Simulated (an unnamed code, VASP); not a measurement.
# AuSBr: VASP beside the unnamed code

```
Au Br S
1.0
     6.04787    0.00000    0.00000
     0.00000    4.14517    0.00000
    -0.19648    0.00000    8.46279
Au Br S
2 2 2
Direct
  0.04900 0.25000 0.20200
  0.95100 0.75000 0.79800
  0.73700 0.25000 0.02700
  0.26300 0.75000 0.97300
  0.35100 0.25000 0.36400
  0.64900 0.75000 0.63600
```

The cell was built by a generator and needn't be a form met in nature.

Alike in both runs: task single point; functional PBE; k mesh 4 × 6 × 3; no spin polarisation.

|  | VASP | unnamed code |
| --- | --- | --- |
| version | VASP 6.6.1 | unnamed code |
| potentials or method | VASP PAW PBE potentials, release 64 (Au, Br, S) | PAW plane waves |
| plane-wave cutoff (eV) | 520 | 420 |
| occupations | methfessel-paxton of order 1, width 0.0253 eV | cold, width 0.0253 eV |
| valence electrons in the cell | 48 | 64 |

|  | VASP | unnamed code | unnamed code less VASP |
| --- | --- | --- | --- |
| pressure (GPa) | -0.6 | -0.6 | +0.08 |
| largest component of the traceless stress (GPa) | 0.94 | 0.87 | -0.068 |
| rms of the force components (eV/Å) | 0.634 | 0.625 | -0.0085 |

Atom by atom the forces differ by 0.012 eV/Å (rms over components). The two sets of potentials don't hold the same shells in valence.

Caveats: forces of over 1 eV/Å show positions far from the minimum, so gaps and moduli don't describe the material at rest. Spin-orbit coupling is left out, which matters for the levels of Au.
